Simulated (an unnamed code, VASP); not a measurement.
**W2C: VASP beside the unnamed code**

Wanted: the spread between two codes on one cell, functional and k mesh. The cell is taken from a series of runs on this material, whose earlier steps may have relaxed, scaled, displaced or heated it; both programs get it as it stands.

Calculated with the unnamed code; plane waves, with VASP 6.6.1 beside it; PBE.

### Step 1. The starting structure

The cell holds 3 atoms: 1 C and 2 W. Cell: a = 2.845 Å, b = 2.867 Å, c = 28.600 Å, α = 90.0°, β = 90.0°, γ = 119.8°. Vacuum lies along c.

Structure file:

```
C W
1.0
     2.84519    0.00000    0.00000
    -1.42259    2.48889    0.00000
     0.00000    0.00000   28.60000
C W
1 2
Cartesian
  0.0000 0.0000 10.0000
  0.0000 1.6485 11.3351
  1.4226 0.8404 8.6649
```

### Step 2. VASP: zone-centre phonons, PBE

Second derivatives magnify differences that forces hide, and they need a tight electronic threshold.

Lines of VASP's logs that name or quote its potential files are left out.

INCAR

```
SYSTEM = W2C
PREC = Accurate
ENCUT = 600
EDIFF = 1E-08
NELM = 120
ISMEAR = 1
SIGMA = 0.2
LREAL = .FALSE.
ALGO = Normal
GGA = PE
NBANDS = 14
LASPH = .TRUE.
LORBIT = 11
LWAVE = .FALSE.
LCHARG = .FALSE.
ISIF = 2
IBRION = 8
GGA_COMPAT = .FALSE.
NELMDL = -8
KPAR = 2
```

POSCAR

```
W2C
1.0
    2.8451890404      0.0000000000      0.0000000000
   -1.4225945202      2.4888949369      0.0000000000
    0.0000000000      0.0000000000     28.6000000000
C W
1 2
Direct
    0.0000000000      0.0000000000      0.3496503497
    0.3311762227      0.6623524454      0.3963306159
    0.6688237773      0.3376475546      0.3029700835
```

KPOINTS

```
Automatic mesh
0
Gamma
18 18 1
0 0 0
```

PAW data sets: C and W (PBE family, release 64).

On the command line:

```console
mpirun -np 2 vasp_std
```

Numbers of over 12 decimals in the logs are rounded to 6 here.

The log of the run:

```text
[banner, memory and clock lines left out]
running    2 mpi-ranks, on    1 nodes
 distrk:  each k-point on    1 cores,    2 groups
 distr:  one band on    1 cores,    1 groups

 POSCAR found type information on POSCAR C W
 POSCAR found :  2 types and       3 ions
 LDA part: xc-table for (Slater+PW92), standard interpolation
 POSCAR, INCAR and KPOINTS ok, starting setup
 FFT: planning ... GRIDC
 FFT: planning ... GRID_SOFT
 FFT: planning ... GRID
 WAVECAR not read
 entering main loop
       N       E                     dE             d eps       ncg     rms          rms(c)
DAV:   1     0.107020467282E+03    0.10702E+03   -0.56224E+03  2548   0.922E+02
DAV:   2    -0.226217513335E+02   -0.12964E+03   -0.12273E+03  4470   0.180E+02
DAV:   3    -0.362766665608E+02   -0.13655E+02   -0.13196E+02  3550   0.687E+01
DAV:   4    -0.367487416810E+02   -0.47208E+00   -0.46573E+00  3658   0.150E+01
DAV:   5    -0.367623385790E+02   -0.13597E-01   -0.13577E-01  3564   0.218E+00
DAV:   6    -0.367629884129E+02   -0.64983E-03   -0.64975E-03  3986   0.433E-01
DAV:   7    -0.367629976401E+02   -0.92271E-05   -0.92267E-05  3596   0.440E-02
DAV:   8    -0.367629978454E+02   -0.20532E-06   -0.20570E-06  3996   0.522E-03    0.368E+01
DAV:   9    -0.324605035039E+02    0.43025E+01   -0.19191E+01  3398   0.263E+01    0.130E+01
DAV:  10    -0.321878734579E+02    0.27263E+00   -0.18581E+00  2906   0.984E+00    0.673E+00
DAV:  11    -0.321400695551E+02    0.47804E-01   -0.23123E-01  3484   0.360E+00    0.850E-01
DAV:  12    -0.321323000770E+02    0.77695E-02   -0.31914E-02  3612   0.109E+00    0.274E-01
DAV:  13    -0.321312658488E+02    0.10342E-02   -0.48258E-03  3580   0.477E-01    0.104E-01
DAV:  14    -0.321311456821E+02    0.12017E-03   -0.21075E-04  3770   0.113E-01    0.588E-02
[...]
DAV:  21    -0.321314469687E+02   -0.12240E-04   -0.85091E-07  3292   0.264E-03    0.103E-03
DAV:  22    -0.321314542361E+02   -0.72674E-05   -0.25100E-07  3048   0.110E-03    0.576E-04
DAV:  23    -0.321314572101E+02   -0.29740E-05   -0.81685E-08  2944   0.708E-04    0.165E-04
DAV:  24    -0.321314586682E+02   -0.14581E-05   -0.39414E-08  2952   0.482E-04    0.982E-05
DAV:  25    -0.321314588703E+02   -0.20206E-06   -0.27345E-09  2714   0.156E-04    0.532E-05
DAV:  26    -0.321314590210E+02   -0.15073E-06   -0.26696E-09  2388   0.144E-04    0.306E-05
DAV:  27    -0.321314590549E+02   -0.33940E-07   -0.69564E-10  2312   0.790E-05    0.236E-05
DAV:  28    -0.321314590595E+02   -0.45604E-08   -0.11031E-10  2222   0.341E-05
   1 F= -.32131459E+02 E0= -.32130989E+02  d E =-.141127E-02
 Linear response reoptimize wavefunctions to high precision
DAV:   1    -0.321314590625E+02   -0.29843E-08   -0.63888E-11  2318   0.252E-05
DAV:   2    -0.321314590625E+02   -0.18190E-11    0.10644E-11  2114   0.114E-05
 Linear response DOF=           6
 Linear response progress:
  Degree of freedom:   1/  6
       N       E                     dE             d eps       ncg     rms          rms(c)
RMM:   1    -0.119794986300E+00   -0.11979E+00    0.60901E-02  6217   0.203E+00
RMM:   2    -0.117824331184E+00    0.19707E-02   -0.43404E-03  4095   0.520E-01    0.259E-01
RMM:   3    -0.118114532613E+00   -0.29020E-03   -0.86863E-04  4011   0.181E-01    0.138E-01
RMM:   4    -0.119215676584E+00   -0.11011E-02   -0.78361E-04  3898   0.158E-01    0.237E-02
RMM:   5    -0.119053214456E+00    0.16246E-03   -0.36669E-05  4201   0.410E-02    0.214E-03
RMM:   6    -0.119076200440E+00   -0.22986E-04   -0.28352E-06  4512   0.825E-03    0.124E-03
RMM:   7    -0.119062472451E+00    0.13728E-04   -0.21596E-07  4222   0.287E-03    0.391E-04
RMM:   8    -0.119067622998E+00   -0.51505E-05   -0.40121E-08  4359   0.101E-03    0.127E-04
RMM:   9    -0.119066643139E+00    0.97986E-06   -0.27270E-09  4504   0.328E-04    0.109E-05
RMM:  10    -0.119066606888E+00    0.36250E-07   -0.12024E-08  4822   0.804E-05    0.660E-06
RMM:  11    -0.119066602358E+00    0.45308E-08   -0.72479E-09  4553   0.242E-05    0.340E-06
 first order change of Fermi-energy   0.93129E-03
 force on displaced ion       1 direction 1 : -14.589   0.000   0.000
 Linear response progress:
  Degree of freedom:   2/  6
       N       E                     dE             d eps       ncg     rms          rms(c)
RMM:   1    -0.119948808648E+00   -0.11995E+00    0.63505E-02  6241   0.203E+00
RMM:   2    -0.117983048171E+00    0.19658E-02   -0.44806E-03  4098   0.531E-01    0.263E-01
RMM:   3    -0.118255428487E+00   -0.27238E-03   -0.91190E-04  3983   0.184E-01    0.140E-01
RMM:   4    -0.119358912502E+00   -0.11035E-02   -0.82323E-04  3936   0.161E-01    0.257E-02
RMM:   5    -0.119305319089E+00    0.53593E-04   -0.49159E-05  4308   0.410E-02    0.230E-02
RMM:   6    -0.119188133302E+00    0.11719E-03   -0.16422E-05  4107   0.220E-02    0.225E-03
RMM:   7    -0.119204005359E+00   -0.15872E-04   -0.84119E-07  4355   0.489E-03    0.917E-04
RMM:   8    -0.119199019628E+00    0.49857E-05   -0.12201E-07  4425   0.133E-03    0.180E-04
RMM:   9    -0.119199656255E+00   -0.63663E-06   -0.94849E-08  4540   0.366E-04    0.819E-05
RMM:  10    -0.119199389565E+00    0.26669E-06   -0.19442E-08  4567   0.133E-04    0.254E-05
RMM:  11    -0.119199607183E+00   -0.21762E-06    0.54978E-09  4633   0.494E-05    0.998E-06
RMM:  12    -0.119199580485E+00    0.26698E-07   -0.58776E-09  4703   0.172E-05    0.284E-06
RMM:  13    -0.119199604583E+00   -0.24098E-07   -0.13651E-09  4742   0.728E-06    0.973E-07
RMM:  14    -0.119199605779E+00   -0.11965E-08   -0.27301E-10  3967   0.341E-06    0.335E-07
 first order change of Fermi-energy   0.22952E-02
 force on displaced ion       1 direction 2 :   0.000 -14.847   0.072
 Linear response progress:
  Degree of freedom:   3/  6
       N       E                     dE             d eps       ncg     rms          rms(c)
RMM:   1    -0.143398017295E+00   -0.14340E+00    0.18554E-01  6196   0.224E+00
RMM:   2    -0.146933123117E+00   -0.35351E-02   -0.51700E-03  4137   0.569E-01    0.613E-01
RMM:   3    -0.147980110245E+00   -0.10470E-02   -0.35494E-03  4184   0.330E-01    0.470E-01
RMM:   4    -0.150427341971E+00   -0.24472E-02   -0.57090E-03  4837   0.328E-01    0.277E-01
RMM:   5    -0.147597056739E+00    0.28303E-02   -0.21812E-03  4129   0.235E-01    0.262E-02
RMM:   6    -0.147377766066E+00    0.21929E-03   -0.98315E-05  4141   0.566E-02    0.117E-02
RMM:   7    -0.147351464472E+00    0.26302E-04   -0.50137E-06  4558   0.119E-02    0.301E-03
RMM:   8    -0.147340100063E+00    0.11364E-04   -0.46830E-07  4421   0.337E-03    0.834E-04
RMM:   9    -0.147337380761E+00    0.27193E-05    0.14983E-08  4447   0.982E-04    0.242E-04
RMM:  10    -0.147338382754E+00   -0.10020E-05   -0.23524E-08  4310   0.480E-04    0.174E-04
RMM:  11    -0.147338157122E+00    0.22563E-06   -0.60552E-08  4511   0.398E-04    0.972E-05
RMM:  12    -0.147338128923E+00    0.28200E-07   -0.11983E-09  4650   0.231E-04    0.360E-05
RMM:  13    -0.147338132925E+00   -0.40022E-08   -0.25016E-08  4765   0.143E-04    0.249E-05
 first order change of Fermi-energy   0.53464E-03
 force on displaced ion       1 direction 3 :  -0.000   0.072 -22.898
 Linear response progress:
  Degree of freedom:   4/  6
       N       E                     dE             d eps       ncg     rms          rms(c)
RMM:   1    -0.110357632661E+00   -0.11036E+00   -0.98771E-02  8069   0.196E+00
RMM:   2    -0.108143774418E+00    0.22139E-02   -0.32298E-03  7060   0.364E-01    0.198E-01
RMM:   3    -0.107085169176E+00    0.10586E-02   -0.52568E-04  7348   0.131E-01    0.118E-01
RMM:   4    -0.106500371751E+00    0.58480E-03   -0.60513E-04  7296   0.148E-01    0.196E-02
RMM:   5    -0.106517490784E+00   -0.17119E-04   -0.12506E-05  8167   0.195E-02    0.400E-03
RMM:   6    -0.106518180315E+00   -0.68953E-06   -0.16887E-06  7953   0.603E-03    0.296E-03
RMM:   7    -0.106517654445E+00    0.52587E-06   -0.37397E-07  7740   0.282E-03    0.671E-04
RMM:   8    -0.106515581662E+00    0.20728E-05   -0.37800E-08  8016   0.934E-04    0.157E-04
RMM:   9    -0.106515075843E+00    0.50582E-06   -0.49759E-09  8404   0.267E-04    0.553E-05
RMM:  10    -0.106514988240E+00    0.87603E-07   -0.37472E-09  8016   0.107E-04    0.194E-05
RMM:  11    -0.106515007640E+00   -0.19400E-07   -0.10685E-08  8436   0.300E-05    0.801E-06
RMM:  12    -0.106515026759E+00   -0.19119E-07    0.10781E-09  7870   0.155E-05    0.138E-06
RMM:  13    -0.106515031062E+00   -0.43025E-08   -0.56647E-09  8275   0.586E-06    0.612E-07
 first order change of Fermi-energy  -0.11463E-02
 force on displaced ion       2 direction 1 :  -6.853   0.021  -0.001
 Linear response progress:
  Degree of freedom:   5/  6
       N       E                     dE             d eps       ncg     rms          rms(c)
RMM:   1    -0.110390785088E+00   -0.11039E+00   -0.98713E-02  4522   0.195E+00
RMM:   2    -0.108184678524E+00    0.22061E-02   -0.32530E-03  3928   0.365E-01    0.198E-01
RMM:   3    -0.107146216499E+00    0.10385E-02   -0.52282E-04  4079   0.131E-01    0.119E-01
RMM:   4    -0.106575348750E+00    0.57087E-03   -0.59439E-04  4033   0.147E-01    0.202E-02
RMM:   5    -0.106604937523E+00   -0.29589E-04   -0.29086E-05  4474   0.270E-02    0.189E-02
RMM:   6    -0.106591720553E+00    0.13217E-04   -0.10743E-05  4322   0.155E-02    0.224E-03
RMM:   7    -0.106592299938E+00   -0.57939E-06   -0.51770E-07  4431   0.348E-03    0.687E-04
RMM:   8    -0.106590249402E+00    0.20505E-05   -0.35454E-08  4466   0.959E-04    0.205E-04
RMM:   9    -0.106589628155E+00    0.62125E-06   -0.83788E-09  4478   0.321E-04    0.730E-05
RMM:  10    -0.106589451756E+00    0.17640E-06   -0.73715E-10  4535   0.132E-04    0.184E-05
RMM:  11    -0.106589504868E+00   -0.53112E-07   -0.57520E-10  4743   0.400E-05    0.908E-06
RMM:  12    -0.106589532154E+00   -0.27286E-07   -0.88462E-09  4451   0.236E-05    0.295E-06
RMM:  13    -0.106589540012E+00   -0.78582E-08   -0.12898E-08  4639   0.100E-05    0.213E-06
 first order change of Fermi-energy   0.22279E-01
 force on displaced ion       2 direction 2 :  -0.000  -6.847  -0.032
 Linear response progress:
  Degree of freedom:   6/  6
       N       E                     dE             d eps       ncg     rms          rms(c)
RMM:   1    -0.161534715690E+00   -0.16153E+00   -0.10245E-01  4501   0.192E+00
RMM:   2    -0.158071783880E+00    0.34629E-02   -0.40560E-03  4016   0.407E-01    0.520E-01
RMM:   3    -0.157790002730E+00    0.28178E-03   -0.61534E-04  4349   0.140E-01    0.303E-01
RMM:   4    -0.157795004897E+00   -0.50022E-05   -0.22841E-04  4071   0.111E-01    0.719E-02
RMM:   5    -0.157835417332E+00   -0.40412E-04   -0.25912E-05  4519   0.286E-02    0.125E-02
RMM:   6    -0.157817772228E+00    0.17645E-04   -0.10987E-05  4238   0.175E-02    0.122E-02
RMM:   7    -0.157793900167E+00    0.23872E-04   -0.41195E-06  4147   0.113E-02    0.158E-03
RMM:   8    -0.157793469895E+00    0.43027E-06   -0.25210E-07  4451   0.260E-03    0.882E-04
RMM:   9    -0.157792924831E+00    0.54506E-06   -0.10964E-08  4372   0.748E-04    0.245E-04
RMM:  10    -0.157792690651E+00    0.23418E-06   -0.13892E-09  4481   0.303E-04    0.853E-05
RMM:  11    -0.157793324260E+00   -0.63361E-06    0.46384E-09  4485   0.196E-04    0.824E-05
RMM:  12    -0.157793555579E+00   -0.23132E-06    0.25680E-08  4613   0.793E-05    0.303E-05
RMM:  13    -0.157794165444E+00   -0.60987E-06   -0.60346E-09  4751   0.130E-04    0.150E-05
RMM:  14    -0.157794263497E+00   -0.98053E-07   -0.21895E-08  4635   0.383E-05    0.959E-06
RMM:  15    -0.157794266267E+00   -0.27702E-08   -0.47792E-08  4627   0.303E-05    0.492E-06
 first order change of Fermi-energy   0.46816E+00
 force on displaced ion       2 direction 3 :  -0.000  -0.012 -14.971
 Linear response finished
```

Parts of OUTCAR (step 2):

```text
ion  position               nearest neighbor table
   1  0.000  0.000  0.350-   2 2.12   3 2.12   2 2.12   3 2.12   3 2.12   2 2.12
   2  0.331  0.662  0.396-   1 2.12   1 2.12   1 2.12   3 3.13   3 3.13   3 3.16
   3  0.669  0.338  0.303-   1 2.12   1 2.12   1 2.12   2 3.13   2 3.13   2 3.16

  LATTYP: Found a base centered orthorhombic cell.
 ALAT       =     2.8451890404
 B/A-ratio  =     1.7495462703
 C/A-ratio  =    10.0520561530

 Subroutine GETGRP returns: Found  4 space group operations
 (whereof  2 operations were pure point group operations)

The static configuration has the point symmetry C_1h.
 The point group associated with its full space group is C_2h.

 Found     91 irreducible k-points:

   k-points           NKPTS =     91   k-points in BZ     NKDIM =     91   number of bands    NBANDS=     14

   dimension x,y,z NGX =    24 NGY =   24 NGZ =  240
   dimension x,y,z NGXF=    48 NGYF=   48 NGZF=  480

   ENCUT  =  600.0 eV  44.10 Ry    6.64 a.u.   5.68  5.73 57.12*2*pi/ulx,y,z

   NELECT =      16.0000    total number of electrons

 k-points in reciprocal lattice and weights: Automatic mesh
   0.00000000  0.00000000  0.00000000       0.003
   0.05555556 -0.00000000  0.00000000       0.012
   0.11111111 -0.00000000  0.00000000       0.012
   0.16666667 -0.00000000  0.00000000       0.012
   0.22222222  0.00000000  0.00000000       0.012
   0.27777778  0.00000000  0.00000000       0.012
   0.33333333 -0.00000000  0.00000000       0.012
   0.38888889  0.00000000  0.00000000       0.012
   0.44444444  0.00000000  0.00000000       0.012
[...]
0.11111111  0.44444444  0.00000000       0.006
   0.00000000  0.50000000  0.00000000       0.003

 average (electrostatic) potential at core
       1 -58.1663       2 -48.6089       3 -48.6089

  Total        0.6528444      0.0245915     -0.0680821      0.0000000      0.0001403      0.0000000
  in kB        5.1645984      0.1945417     -0.5385916      0.0000000      0.0011102      0.0000000
  external PRESSURE =       1.6068495 kB  Pullay stress =       0.0000000 kB

  energy-cutoff  :      600.00
  volume of cell :      202.53
      direct lattice vectors                 reciprocal lattice vectors
     2.845189040  0.000000000  0.000000000     0.351470495  0.200892369  0.000000000
    -1.422594520  2.488894937  0.000000000     0.000000000  0.401784738  0.000000000
     0.000000000  0.000000000 28.600000000     0.000000000  0.000000000  0.034965035

 POSITION                                       TOTAL-FORCE (eV/Angst)
 -----------------------------------------------------------------------------------
      0.00000      0.00000     10.00000        -0.000000      0.000000      0.000000
      0.00000      1.64853     11.33506         0.000000      0.000006     -0.016461
      1.42259      0.84037      8.66494         0.000000     -0.000006      0.016461
 -----------------------------------------------------------------------------------
    total drift:                                0.000000     -0.000000     -0.000000

 Eigenvectors and eigenvalues of the dynamical matrix
 ----------------------------------------------------

   1 f  =   21.935571 THz   137.825255 2PiTHz  731.691877 cm-1    90.718190 meV
             X         Y         Z           dx          dy          dz
      0.000000  0.000000 10.000000     0.000000   -0.008760    0.984015
      0.000000  1.648526 11.335056    -0.000000    0.001062   -0.125770
      1.422595  0.840369  8.664944    -0.000000    0.001062   -0.125770

   2 f  =   17.662051 THz   110.973936 2PiTHz  589.142591 cm-1    73.044339 meV
             X         Y         Z           dx          dy          dz
      0.000000  0.000000 10.000000     0.000000   -0.984026   -0.008767
      0.000000  1.648526 11.335056    -0.000000    0.125725    0.001036
      1.422595  0.840369  8.664944    -0.000000    0.125725    0.001036

   3 f  =   17.508990 THz   110.012229 2PiTHz  584.037041 cm-1    72.411332 meV
             X         Y         Z           dx          dy          dz
      0.000000  0.000000 10.000000     0.984055    0.000000    0.000000
      0.000000  1.648526 11.335056    -0.125768   -0.000000   -0.000000
      1.422595  0.840369  8.664944    -0.125768   -0.000000    0.000000

   4 f  =    4.957825 THz    31.150930 2PiTHz  165.375226 cm-1    20.503906 meV
             X         Y         Z           dx          dy          dz
      0.000000  0.000000 10.000000     0.000000    0.000000   -0.000000
      0.000000  1.648526 11.335056    -0.000000    0.004613    0.707092
      1.422595  0.840369  8.664944     0.000000   -0.004613   -0.707092

   5 f  =    2.919351 THz    18.342821 2PiTHz   97.379055 cm-1    12.073459 meV
             X         Y         Z           dx          dy          dz
      0.000000  0.000000 10.000000     0.000000   -0.000000    0.000000
      0.000000  1.648526 11.335056    -0.707107    0.000000   -0.000000
      1.422595  0.840369  8.664944     0.707107   -0.000000    0.000000

   6 f  =    2.887937 THz    18.145444 2PiTHz   96.331215 cm-1    11.943543 meV
             X         Y         Z           dx          dy          dz
      0.000000  0.000000 10.000000    -0.000000    0.000000   -0.000000
      0.000000  1.648526 11.335056    -0.000000   -0.707092    0.004613
      1.422595  0.840369  8.664944     0.000000    0.707092   -0.004613

   7 f/i=    0.000157 THz     0.000984 2PiTHz    0.005223 cm-1     0.000648 meV
             X         Y         Z           dx          dy          dz
      0.000000  0.000000 10.000000     0.177863   -0.000000    0.000000
      0.000000  1.648526 11.335056     0.695832   -0.000000    0.000000
      1.422595  0.840369  8.664944     0.695832   -0.000000    0.000000

   8 f/i=    0.001298 THz     0.008157 2PiTHz    0.043306 cm-1     0.005369 meV
             X         Y         Z           dx          dy          dz
      0.000000  0.000000 10.000000     0.000000    0.135831   -0.114813
      0.000000  1.648526 11.335056     0.000000    0.531259   -0.449386
      1.422595  0.840369  8.664944     0.000000    0.531259   -0.449386

   9 f/i=    0.002557 THz     0.016063 2PiTHz    0.085277 cm-1     0.010573 meV
             X         Y         Z           dx          dy          dz
      0.000000  0.000000 10.000000     0.000000    0.114743    0.135855
      0.000000  1.648526 11.335056     0.000000    0.449395    0.531256
      1.422595  0.840369  8.664944     0.000000    0.449395    0.531256

 ELASTIC MODULI CONTR FROM IONIC RELAXATION (kBar)
 Direction    XX          YY          ZZ          XY          YZ          ZX
 --------------------------------------------------------------------------------
 XX        -389.5108   -180.0794   -389.0209     -0.0000     86.9713      0.0000
 YY        -180.0794   -365.5800   -373.9229     -0.0000    -89.0318      0.0000
 ZZ        -389.0209   -373.9229   -521.9350     -0.0000     -1.9779      0.0000
 XY          -0.0000     -0.0000     -0.0000    -48.0148      0.0000     72.6615
 YZ          86.9713    -89.0318     -1.9779      0.0000    -78.5819     -0.0000
 ZX           0.0000      0.0000      0.0000     72.6615     -0.0000   -109.9595
 --------------------------------------------------------------------------------
```

(Continued in part 2 of 2.)

[Lines on the potential files, build, host, timing and source positions are cut from VASP's logs without a mark.]

[Logs are printed without paths, hosts, clocks, repeated set-up lines and the standing remarks that a program may print on its own settings, such as how far it seeks lower states.]

[Hosts, paths, dates, database ids (printed as entryN), source tags and the programs' standing remarks are cut or masked in the printed files.]

[VASP runs that did not converge can be left out without a line of their own.]
